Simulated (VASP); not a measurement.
Set up this calculation in VASP 6.6.1, as the native input.

```yaml
Task: single point
Functional: rev-vdW-DF2
Potentials_or_basis: VASP PAW PBE potentials, release 64 (Cu, C)
Cutoff: 520 eV
k_mesh: 12 × 12 × 1
Occupations: fermi-dirac, width 0.05 eV
Spin: no spin polarisation
Further_INCAR_settings: ALGO = Normal; EDIFF = 1e-06; NBANDS = 40
```

The structure of Cu5C2 lies in POSCAR:

```
Cu5C2
1.0
    2.5560000000      0.0000000000      0.0000000000
   -1.2780000000      2.2135609321      0.0000000000
    0.0000000000      0.0000000000     23.5480000000
Cu C
5 2
Direct
    0.0000000000      0.0000000000      0.2760319348
    0.3333333333      0.6666666667      0.3646594191
    0.6666666667      0.3333333333      0.4532869033
    0.0000000000      0.0000000000      0.5419143876
    0.3333333333      0.6666666667      0.6305418719
    0.3333333333      0.6666666667      0.7239680652
    0.6666666667      0.3333333333      0.7239680652
```

The cell was built by a generator and needn't be a form met in nature.

These files were run (other wordings do the same):

INCAR

```
AGGAC    = 0.0          
ALGO     = Normal         # electronic algorithm
EDIFF    = 1E-6           # SCF threshold, eV
ENCUT    = 520            # plane-wave cutoff, eV
GGA      = MK             # functional
ISIF     = 2              # what is computed and relaxed
ISMEAR   = -1             # smearing method
LASPH    = True           # aspherical terms in the spheres
LCHARG   = True           # write CHGCAR
LELF     = True           # ELF
LREAL    = False          # projectors in reciprocal space
LUSE_VDW = True         
LVACPOTAV= True         
LVHAR    = True         
LWAVE    = False          # write WAVECAR
NBANDS   = 40             # bands
NELM     = 60             # most SCF steps
PARAM1   = 0.1234       
PARAM2   = 0.711357     
PREC     = Accurate       # precision mode
SIGMA    = 0.05           # smearing width, eV
ZAB_VDW  = -1.8867
```

KPOINTS

```
k-points
0
Gamma
  12 12 1
```

Potentials or basis: VASP PAW PBE potentials, release 64 (Cu, C).

Run with:

```sh
$ cat potpaw_PBE.64/Cu/POTCAR potpaw_PBE.64/C/POTCAR > POTCAR
$ mpirun -np 1 vasp_std > vasp.out
```

Results of the run:

* Largest force: 0.647 eV/Å
* Band gap on the k mesh: none (metal or under the smearing width)

Caveat: the PAW data sets were made with another functional, which shifts forces and pressure a little.

Wall time 5.7 min on 1 thread of Intel(R) Xeon(R) 6975P-C (Granite Rapids) (shared host), peak memory 0.66 GiB.
